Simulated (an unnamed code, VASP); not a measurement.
## AlPH2 (AlP(110) slab, H on both faces) in two plane-wave programs

Wanted: the spread between two codes on one cell, functional and k mesh. Of the first pair: The structure shown is the start of the unnamed-code relaxation below; VASP solves that cell, so the two are compared at the walk's first step.

Method: plane waves, with VASP 6.6.1 beside it; PBE, in the unnamed code.

### Step 1. Starting point

The cell holds 192 atoms: 48 Al, 48 P and 96 H. Its edges and angles: a = 23.178 Å, b = 21.852 Å, c = 16.512 Å, α = 90.0°, β = 90.0°, γ = 90.0°. It derives from AlP (zinc-blende). As first built, before any earlier steps moved the atoms or strained the cell (in the runner's words): zinc-blende AlP (a = 5.463 A), (110) slab of 2 atomic planes, 6 x 4 surface cells, H on the broken bonds of both faces; displaced by a Gaussian of 0.02 A. Vacuum lies along c.

### Step 2. The unnamed code: relaxation, PBE

The unnamed code runs on its default PAW (the set named soft_2) files.

The two programs are compared at the cell with which this relaxation starts, whose forces are those of its first step.

Input file input.yaml:

```yaml
crystal:
  lattice:
    - [23.17755, 0.0, 0.0]
    - [0.0, 21.852, 0.0]
    - [0.0, 0.0, 16.51159]
  atoms:
    - { symbol: Al, position: [0.91689, 0.13373, 0.44215] }
    - { symbol: P, position: [0.99932, 0.07366, 0.44135] }
    - { symbol: Al, position: [0.99972, 0.01007, 0.55961] }
    - { symbol: P, position: [0.91514, 0.19771, 0.5569] }
    - { symbol: Al, position: [0.08255, 0.13467, 0.43978] }
    - { symbol: P, position: [0.16621, 0.07352, 0.44171] }
    - { symbol: Al, position: [0.16646, 0.01015, 0.55824] }
    - { symbol: P, position: [0.08502, 0.19775, 0.55838] }
    - { symbol: Al, position: [0.915, 0.38625, 0.44163] }
    - { symbol: P, position: [0.99979, 0.32386, 0.44231] }
    - { symbol: Al, position: [0.00044, 0.25923, 0.55773] }
    - { symbol: P, position: [0.91527, 0.44903, 0.55744] }
    - { symbol: Al, position: [0.24991, 0.13439, 0.44124] }
    - { symbol: P, position: [0.33358, 0.07379, 0.44032] }
    - { symbol: Al, position: [0.33314, 0.01057, 0.55973] }
    - { symbol: P, position: [0.25094, 0.19871, 0.55849] }
    - { symbol: Al, position: [0.08248, 0.38461, 0.44163] }
    - { symbol: P, position: [0.16613, 0.32329, 0.44057] }
    - { symbol: Al, position: [0.16604, 0.26097, 0.55988] }
    - { symbol: P, position: [0.08288, 0.44804, 0.55911] }
    - { symbol: Al, position: [0.91724, 0.63684, 0.44223] }
    - { symbol: P, position: [0.99879, 0.57309, 0.44092] }
    - { symbol: Al, position: [0.0008, 0.5104, 0.55904] }
    - { symbol: P, position: [0.9172, 0.69846, 0.55678] }
    - { symbol: Al, position: [0.41602, 0.13596, 0.44143] }
    - { symbol: P, position: [0.50083, 0.07261, 0.44121] }
    - { symbol: Al, position: [0.49992, 0.012, 0.55781] }
    - { symbol: P, position: [0.41598, 0.19706, 0.55856] }
    - { symbol: Al, position: [0.24924, 0.38485, 0.44213] }
    - { symbol: P, position: [0.33217, 0.32381, 0.44125] }
[... 156 atom lines left out ...]
    - { symbol: H, position: [0.66628, 0.8026, 0.63755] }
    - { symbol: H, position: [0.58284, 0.90896, 0.62852] }
    - { symbol: H, position: [0.74772, 0.92617, 0.36424] }
    - { symbol: H, position: [0.8323, 0.78542, 0.37163] }
    - { symbol: H, position: [0.83375, 0.80369, 0.63518] }
    - { symbol: H, position: [0.7501, 0.9101, 0.62868] }
kpoints:
  mp_grid: { grid: [1, 1, 1] }
hamiltonian:
  xc: pbe
scf:
  occupations: { method: fermi_dirac, width: 0.05 }
output:
  forces: true
relax:
  f_tol: 0.05
  max_steps: 78
```

Command:

```
$ dft run input.yaml --threads 8 --pin off --max-ram 15872MiB --backend cpu --events-out ev --progress --plain --runs-dir out
```

Numbers of over 12 decimals in the logs are rounded to 6 here.

The log of the run:

```text
Engine: dft, aarch64-unknown-linux-gnu
Pseudopotentials: kind: paw
Pseudopotential: Al, paw, valence charge 3, recommended cutoff 420 eV (normal), Al.paw
Pseudopotential: P, paw, valence charge 5, recommended cutoff 420 eV (normal), P.paw
Pseudopotential: H, paw, valence charge 1, recommended cutoff 420 eV (normal), H.paw
Functional definition: PBE
  parameter kappa = 0.804
  parameter beta = 0.066725
  exchange = pbe_x(kappa = kappa, mu = beta*pi^2/3)
  correlation = pbe_c(beta = beta)
Crystal: 192 atoms, lattice volume = 8362.721 Å³
Basis set: ecut = 420 eV, 163479 PW (Γ), exchange–correlation on 320×300×240 points (8 copies of the dense FFT grid, shifted against one another)
Bands: 432, of which v1, the nominal top of the filled ones, is band 240 counted from 1 (239 counted from 0)
Symmetry: 1 space group operations
Space group: P1 (ITA 1), of the structure as read, at distance tolerance 2.0e-4 Å
k-points: 1
Non-local potential: Al, projectors of the file, l = 0: 2, l = 1: 2, l = 2: 1
Non-local potential: P, projectors of the file, l = 0: 2, l = 1: 2, l = 2: 2
Non-local potential: H, projectors of the file, l = 0: 2, l = 1: 1
PAW form: soft (Blöchl's): semilocal exchange-correlation on the pseudo side does not see the compensation charge
PAW one-centre angular grid: Al, 110 points (default); XC on 64 Gauss nodes
PAW one-centre angular grid: P, 110 points (default); XC on 64 Gauss nodes
PAW one-centre angular grid: H, 110 points (default); XC on 64 Gauss nodes
Initial density: superposition of atomic densities (neutral atoms: chi_scale 0, normalization atom), corrected by the library's trained network
Initial wavefunctions: pseudopotential atomic-orbital guess
Functional: x = pbe(κ = 0.804, μ = 0.219515), c = pbe(β = 0.066725)
SCF iter   1: F=—  HF=-63624.561228 eV  |F-HF|=—  |Δ(HF+E_count)|=         —  Δρ=1.70e-3  dr2=4.42e-1  ethr=1.77e-3  ⟨swp⟩=9.0  Hψ=2727  notcnv=0  defer=73
preconditioner: auto → Resta (q_TF=auto, 1.694 Å⁻¹)  ε∞=1.9  [insulator: Δε(μ)=3.243 eV  Ē_g=9.291 eV  σ=0.050 eV  W_gap=1.00  n_scr=686 (ndim 8)  ℏωp=8.9 eV  f_vac=0.576  D(μ)=0.00/eV (n_scr^D=0)  ε∞_Penn≈1.9  vacuum switching on, ρ_ref=6.3e-3 e/Å³]
SCF iter   2: F=—  HF=-63624.549788 eV  |F-HF|=—  |Δ(HF+E_count)|=   1.14e-2  Δρ=5.32e-4  dr2=2.19e-2  ethr=9.22e-5  ⟨swp⟩=2.0  Hψ=648  notcnv=0  defer=185
SCF iter   3: F=—  HF=-63624.583866 eV  |F-HF|=—  |Δ(HF+E_count)|=   3.41e-2  Δρ=2.38e-4  dr2=3.53e-3  ethr=4.55e-6  ⟨swp⟩=2.0  Hψ=439  notcnv=0  defer=185
SCF iter   4: F=—  HF=-63624.598017 eV  |F-HF|=—  |Δ(HF+E_count)|=   1.42e-2  Δρ=4.79e-5  dr2=2.76e-4  ethr=7.34e-7  ⟨swp⟩=2.0  Hψ=486  notcnv=0  defer=185
SCF iter   5: F=—  HF=-63624.598448 eV  |F-HF|=—  |Δ(HF+E_count)|=   4.30e-4  Δρ=1.48e-5  dr2=6.11e-5  ethr=5.74e-8  ⟨swp⟩=2.0  Hψ=439  notcnv=0  defer=185
SCF iter   6: F=-63624.598457 eV  HF=-63624.598448 eV  |F-HF|=9.70e-6  |Δ(HF+E_count)|=   1.51e-7  Δρ=5.14e-6  dr2=2.91e-6  ethr=1.27e-8  ⟨swp⟩=4.0  Hψ=1005  notcnv=0
SCF 1 converged in 6 iterations: F = -63624.598457 eV  dr2 = 2.91e-6
  greatest PAW one-centre occupation: 0.779 electrons in one spin orbital (limit 2), on the P atom at site 31 (counted from 0), in its partial waves of l = 0
relax step   1: F+E_penalty+E_count = -63624.59845732 eV  Δ(F+E_penalty+E_count) = +0.000e0 eV  max|allowed force component| = 1.733e0 eV/Å  Δτ_max = 0.0000 Å  (6 SCF iters, dr2 threshold 6.25e-5 eV, accepted)
Initial density: handed on by an earlier stage of this run
Initial wavefunctions: those handed on with the density
iter 1 solved again at ethr=5.50e-4 eV; its pass at ethr=3.10e-3 eV (dr2=2.64e0 eV) is discarded
SCF iter   1: F=—  HF=-63628.307703 eV  |F-HF|=—  |Δ(HF+E_count)|=         —  Δρ=5.94e-3  dr2=2.69e0  ethr=5.50e-4  ⟨swp⟩=2.0  Hψ=2056  notcnv=0  defer=185
preconditioner: auto → Resta (q_TF=auto, 1.694 Å⁻¹)  ε∞=1.9  [insulator: Δε(μ)=3.197 eV  Ē_g=9.242 eV  σ=0.050 eV  W_gap=1.00  n_scr=686 (ndim 8)  ℏωp=8.9 eV  f_vac=0.573  D(μ)=0.00/eV (n_scr^D=0)  ε∞_Penn≈1.9  vacuum switching on, ρ_ref=6.2e-3 e/Å³]
SCF iter   2: F=—  HF=-63627.710438 eV  |F-HF|=—  |Δ(HF+E_count)|=   5.97e-1  Δρ=2.79e-3  dr2=4.85e-1  ethr=5.50e-4  ⟨swp⟩=3.0  Hψ=355  notcnv=0  defer=185
SCF iter   3: F=—  HF=-63627.638965 eV  |F-HF|=—  |Δ(HF+E_count)|=   7.15e-2  Δρ=4.85e-4  dr2=3.43e-2  ethr=1.01e-4  ⟨swp⟩=2.0  Hψ=403  notcnv=0  defer=185
SCF iter   4: F=—  HF=-63627.636497 eV  |F-HF|=—  |Δ(HF+E_count)|=   2.47e-3  Δρ=1.41e-4  dr2=3.08e-3  ethr=7.15e-6  ⟨swp⟩=2.0  Hψ=609  notcnv=0  defer=185
SCF iter   5: F=—  HF=-63627.636577 eV  |F-HF|=—  |Δ(HF+E_count)|=   7.98e-5  Δρ=4.92e-5  dr2=2.26e-4  ethr=6.42e-7  ⟨swp⟩=2.0  Hψ=439  notcnv=0  defer=185
SCF iter   6: F=-63627.636656 eV  HF=-63627.636668 eV  |F-HF|=1.19e-5  |Δ(HF+E_count)|=   9.16e-5  Δρ=1.25e-5  dr2=3.09e-5  ethr=2.08e-8  ⟨swp⟩=2.0  Hψ=1350  notcnv=0
[...]
- { symbol: P, position: [0.833231, 0.572549, 0.446514] }
    - { symbol: Al, position: [0.833245, 0.511033, 0.566751] }
    - { symbol: P, position: [0.749976, 0.697632, 0.552955] }
    - { symbol: Al, position: [0.583208, 0.885562, 0.433091] }
    - { symbol: P, position: [0.666553, 0.822417, 0.446282] }
    - { symbol: Al, position: [0.666558, 0.760581, 0.566264] }
    - { symbol: P, position: [0.583237, 0.947515, 0.552910] }
    - { symbol: Al, position: [0.749801, 0.885721, 0.433223] }
    - { symbol: P, position: [0.833278, 0.822686, 0.445657] }
    - { symbol: Al, position: [0.833275, 0.760894, 0.565646] }
    - { symbol: P, position: [0.749854, 0.947389, 0.553311] }
    - { symbol: H, position: [0.916375, 0.179326, 0.356340] }
    - { symbol: H, position: [1.000074, 0.033606, 0.377947] }
    - { symbol: H, position: [0.999808, 0.053789, 0.644443] }
    - { symbol: H, position: [0.916460, 0.158559, 0.622904] }
    - { symbol: H, position: [0.083084, 0.179592, 0.356665] }
    - { symbol: H, position: [0.166528, 0.033771, 0.377745] }
    - { symbol: H, position: [0.166797, 0.054331, 0.644232] }
    - { symbol: H, position: [0.083284, 0.158691, 0.623141] }
    - { symbol: H, position: [0.916573, 0.429361, 0.356144] }
    - { symbol: H, position: [0.999765, 0.283519, 0.378014] }
    - { symbol: H, position: [0.999714, 0.304227, 0.644497] }
    - { symbol: H, position: [0.916464, 0.408597, 0.622725] }
    - { symbol: H, position: [0.249740, 0.179466, 0.356236] }
    - { symbol: H, position: [0.333101, 0.033636, 0.377679] }
    - { symbol: H, position: [0.333238, 0.054295, 0.644158] }
    - { symbol: H, position: [0.249904, 0.158643, 0.622769] }
    - { symbol: H, position: [0.082927, 0.429522, 0.356489] }
    - { symbol: H, position: [0.166136, 0.283409, 0.377868] }
    - { symbol: H, position: [0.166569, 0.304451, 0.644328] }
    - { symbol: H, position: [0.083401, 0.408770, 0.622942] }
    - { symbol: H, position: [0.916499, 0.678866, 0.355100] }
    - { symbol: H, position: [1.1387629669454492e-5, 0.533353, 0.377734] }
    - { symbol: H, position: [-0.000141167, 0.554448, 0.644255] }
    - { symbol: H, position: [0.916551, 0.658522, 0.621712] }
[...]
- { symbol: H, position: [0.582959, 0.928672, 0.355127] }
    - { symbol: H, position: [0.666526, 0.783091, 0.377505] }
    - { symbol: H, position: [0.666529, 0.803982, 0.643951] }
    - { symbol: H, position: [0.583117, 0.908080, 0.621578] }
    - { symbol: H, position: [0.749764, 0.929213, 0.355623] }
    - { symbol: H, position: [0.833291, 0.783464, 0.376762] }
    - { symbol: H, position: [0.833353, 0.804364, 0.643257] }
    - { symbol: H, position: [0.749829, 0.908005, 0.622045] }
```

The job ended after 2 min (8 threads of Arm Neoverse V2, shared host).

### Step 3. VASP: single point, PBE, start cell, pair 1

The same cell, functional, mesh and smearing now go to VASP, with its own data sets.

Lines of VASP's logs that name or quote its potential files are left out.

Input file INCAR:

```
SYSTEM = AlPH2
PREC = Accurate
ENCUT = 400
EDIFF = 1E-06
NELM = 120
ISMEAR = -1
SIGMA = 0.05
LREAL = Auto
ALGO = Normal
GGA = PE
NBANDS = 374
LORBIT = 11
LWAVE = .FALSE.
LCHARG = .FALSE.
ISIF = 2
LASPH = .TRUE.
GGA_COMPAT = .FALSE.
EFERMI = MIDGAP
```

Input file POSCAR:

```
AlPH2
1.0
   23.1775500000      0.0000000000      0.0000000000
    0.0000000000     21.8520000000      0.0000000000
    0.0000000000      0.0000000000     16.5115900000
Al P H
48 48 96
Direct
    0.9168915610      0.1337314662      0.4421500292
    0.9997217135      0.0100677284      0.5596129749
    0.0825497087      0.1346695955      0.4397819956
    0.1664584911      0.0101501007      0.5582381830
    0.9150018013      0.3862483983      0.4416291829
    0.0004400810      0.2592302764      0.5577294494
    0.2499099344      0.1343904448      0.4412415764
    0.3331413372      0.0105711148      0.5597280456
    0.0824806763      0.3846101043      0.4416291829
    0.1660399827      0.2609692477      0.5598794544
    0.9172410371      0.6368387333      0.4422287617
    0.0007981862      0.5104017939      0.5590376215
    0.4160189494      0.1359600952      0.4414293233
    0.4999191028      0.0119989017      0.5578081820
    0.2492411838      0.3848480688      0.4421318601
    0.3332794018      0.2603880652      0.5578202947
    0.0831796286      0.6350311184      0.4415625630
    0.1678391374      0.5098023064      0.5579717035
    0.9155281727      0.8855299286      0.4399818552
    0.9999288104      0.7607587406      0.5578021257
    0.5837588529      0.1358319605      0.4432401725
    0.6659806580      0.0118387333      0.5597280456
    0.4175808056      0.3851317957      0.4399879115
    0.5001003126      0.2588916346      0.5607273436
    0.2493878775      0.6364589054      0.4407510119
    0.3342501688      0.5109784001      0.5587226912
    0.0838785808      0.8865778876      0.4413687598
    0.1653496595      0.7595277320      0.5605517094
    0.7488582702      0.1363307706      0.4425376357
    0.8328921737      0.0101089145      0.5565424045
[... 156 atom lines left out ...]
    0.6662783599      0.8025993044      0.6375521679
    0.5828398601      0.9089602782      0.6285221472
    0.7477192369      0.9261715175      0.3642411179
    0.8323010845      0.7854200988      0.3716298673
    0.8337507631      0.8036884496      0.6351780779
    0.7501008519      0.9100997620      0.6286796123
```

Input file KPOINTS:

```
Automatic mesh
0
Gamma
1 1 1
0 0 0
```

PAW data sets: Al, P and H (PBE family, release 64).

Command:

```
$ export OMP_NUM_THREADS=3
$ mpirun -np 1 vasp_gam
```

The log of the run:

```text
[banner, memory and clock lines left out]
running    1 mpi-ranks, on    1 nodes
[...]
Offloading initialized ...    1 GPUs detected
[...]
LDA part: xc-table for (Slater+PW92), standard interpolation
 POSCAR, INCAR and KPOINTS ok, starting setup
[...]
entering main loop
       N       E                     dE             d eps       ncg     rms          rms(c)
DAV:   1     0.291744823617E+04    0.29174E+04   -0.14158E+05   772   0.784E+02
DAV:   2    -0.340039407265E+03   -0.32575E+04   -0.31241E+04  1120   0.168E+02
DAV:   3    -0.812838688260E+03   -0.47280E+03   -0.46933E+03   944   0.690E+01
DAV:   4    -0.833968886183E+03   -0.21130E+02   -0.21063E+02   960   0.169E+01
[...]
DAV:  24    -0.790790114699E+03   -0.15282E-04   -0.13936E-06   680   0.142E-03    0.114E-03
DAV:  25    -0.790790116583E+03   -0.18835E-05   -0.21893E-07   704   0.635E-04    0.111E-03
DAV:  26    -0.790790117509E+03   -0.92596E-06   -0.60160E-08   600   0.376E-04
   1 F= -.79079012E+03 E0= -.79079012E+03  d E =-.522513E-13
```

Hardware: 1 × NVIDIA H100 80GB HBM3 (shared with other runs) with 1 MPI rank × 3 threads of AMD EPYC 7R13 (Zen 3), shared host.

Parts of OUTCAR (step 3):

```text
  FREE ENERGIE OF THE ION-ELECTRON SYSTEM (eV)
  ---------------------------------------------------
  free  energy   TOTEN  =      -790.7901175089 eV

  energy  without entropy=     -790.7901175089  energy(sigma->0) =     -790.79011751
```

### Step 4. Comparison

Known differences besides the potentials themselves: the cutoff is 420 eV in the unnamed code and 400 eV in VASP (PREC = Accurate, projectors in real space). Total energies have different zeros and are not compared.

Forces on 10 of the 192 atoms, those with the largest forces and the largest differences (eV/Å; atoms numbered as in POSCAR):

```
atom        unnamed x, y, z           VASP x, y, z
 P70  -0.060, 0.432, -1.340  -0.061, 0.425, -1.336
 P71    0.041, 0.200, 1.563    0.041, 0.193, 1.555
 P76   0.480, 0.649, -1.458   0.480, 0.640, -1.451
 P85    0.161, 0.238, 1.733    0.161, 0.230, 1.724
 P93   0.416, -1.280, 0.433   0.416, -1.288, 0.425
H130  0.008, -0.144, -0.354  0.008, -0.131, -0.337
H138  0.047, -0.040, -0.108  0.047, -0.028, -0.091
H146   -0.016, 0.350, 0.515   -0.016, 0.362, 0.532
H152   0.003, -0.832, 1.249   0.003, -0.821, 1.236
H170  0.006, -0.753, -1.171  0.006, -0.741, -1.157
```

The forces differ by 7.5 meV/Å r.m.s., which is 1.9 % of the r.m.s. force of 0.392 eV/Å (both taken over all components). Where the cell holds vacuum, a pressure given here is an average over it and none of the material.

### Step 5. The unnamed code: relaxation, PBE

This run makes the geometry at which the two programs are then compared.

The structure compared here is the end of the unnamed-code relaxation.

This is the run of step 2 again, met here at its other cell.

### Step 6. VASP: single point, PBE, relaxed atoms in a fixed cell, pair 2

The same cell, functional, mesh and smearing now go to VASP, with its own data sets.

INCAR is that of step 3.

Input file POSCAR:

```
AlPH2
1.0
   23.1775500000      0.0000000000      0.0000000000
    0.0000000000     21.8520000000      0.0000000000
    0.0000000000      0.0000000000     16.5115900000
Al P H
48 48 96
Direct
    0.9165000000      0.1357900000      0.4338700000
    0.9998300000      0.0105700000      0.5665700000
    0.0831500000      0.1359400000      0.4341200000
    0.1666500000      0.0108800000      0.5665900000
    0.9165300000      0.3860200000      0.4339100000
    0.9998100000      0.2608400000      0.5668000000
    0.2498400000      0.1360400000      0.4339000000
    0.3332600000      0.0109300000      0.5664300000
    0.0830600000      0.3859500000      0.4339900000
    0.1665100000      0.2609900000      0.5666900000
    0.9165100000      0.6357500000      0.4330500000
    0.9998800000      0.5109800000      0.5666400000
    0.4165900000      0.1359500000      0.4334400000
    0.5000400000      0.0108100000      0.5663000000
    0.2497500000      0.3857900000      0.4336300000
    0.3332700000      0.2609100000      0.5665900000
    0.0831100000      0.6359800000      0.4336700000
    0.1666000000      0.5110300000      0.5662200000
    0.9166400000      0.8858800000      0.4328700000
    0.9998500000      0.7609500000      0.5661400000
    0.5833900000      0.1361800000      0.4342600000
    0.6665800000      0.0105800000      0.5666500000
    0.4165100000      0.3855800000      0.4330700000
    0.4998100000      0.2609700000      0.5665000000
    0.2498700000      0.6357000000      0.4331600000
    0.3332400000      0.5105200000      0.5665800000
    0.0832800000      0.8859300000      0.4335100000
    0.1666100000      0.7607200000      0.5663600000
    0.7499900000      0.1358800000      0.4336700000
    0.8331500000      0.0105400000      0.5665400000
[... 156 atom lines left out ...]
    0.6665300000      0.8039800000      0.6439500000
    0.5831200000      0.9080800000      0.6215800000
    0.7497600000      0.9292100000      0.3556200000
    0.8332900000      0.7834600000      0.3767600000
    0.8333500000      0.8043600000      0.6432600000
    0.7498300000      0.9080100000      0.6220400000
```

KPOINTS is that of step 3.

The log of the run:

```text
[... set-up lines as in an earlier step ...]
 entering main loop
       N       E                     dE             d eps       ncg     rms          rms(c)
DAV:   1     0.291796165237E+04    0.29180E+04   -0.14086E+05   764   0.784E+02
DAV:   2    -0.336807006213E+03   -0.32548E+04   -0.31179E+04  1112   0.167E+02
DAV:   3    -0.813827826404E+03   -0.47702E+03   -0.47361E+03   952   0.691E+01
DAV:   4    -0.835121245075E+03   -0.21293E+02   -0.21217E+02   984   0.167E+01
[...]
DAV:  24    -0.794342593031E+03   -0.55643E-05   -0.14784E-06   728   0.137E-03    0.499E-04
DAV:  25    -0.794342594082E+03   -0.10516E-05   -0.28920E-07   592   0.788E-04    0.483E-04
DAV:  26    -0.794342594299E+03   -0.21717E-06   -0.30182E-08   552   0.234E-04
   1 F= -.79434259E+03 E0= -.79434259E+03  d E =-.147685E-12
```

Hardware: 1 × NVIDIA H100 80GB HBM3 (shared with other runs) with 1 MPI rank × 3 threads of AMD EPYC 7R13 (Zen 3), shared host.

Parts of OUTCAR (step 6):

```text
  FREE ENERGIE OF THE ION-ELECTRON SYSTEM (eV)
  ---------------------------------------------------
  free  energy   TOTEN  =      -794.3425942993 eV

  energy  without entropy=     -794.3425942993  energy(sigma->0) =     -794.34259430
```

### Step 7. Differences

Both answers:

```csv
quantity,unnamed code,VASP,difference
gap on the k mesh (eV),3.157,3.156,+0.001
```

The largest component of a force difference here is 18 meV/Å. A gap on the mesh is an upper bound, since the band edges may lie between its points. Where the cell holds vacuum, a pressure given here is an average over it and none of the material.

### Step 8. What came out

| Item | Value |
| --- | --- |
| r.m.s. force difference (single point, PBE, start cell, pair 1) | 1.9 % of the r.m.s. force |
| difference in gap on the k mesh (single point, PBE, relaxed atoms in a fixed cell, pair 2) | 8.0e-4 eV |
| r.m.s. force difference (single point, PBE, relaxed atoms in a fixed cell, pair 2) | 7.6 meV/Å |

**Reading.** The r.m.s. force difference is 1.9 % of the r.m.s. force (single point, PBE, start cell, pair 1), within the 3 % picked in this series as the mark of a large difference. Such differences can come from data sets, numerical settings and the points named under the comparisons, not from the functional's error against experiment.

[Lines on the potential files, build, host, timing and source positions are cut from VASP's logs without a mark.]

[Logs are printed without paths, hosts, clocks, repeated set-up lines and the standing remarks that a program may print on its own settings, such as how far it seeks lower states.]

[Hosts, paths, dates, database ids (printed as entryN), source tags and the programs' standing remarks are cut or masked in the printed files.]

[VASP runs that did not converge can be left out without a line of their own.]
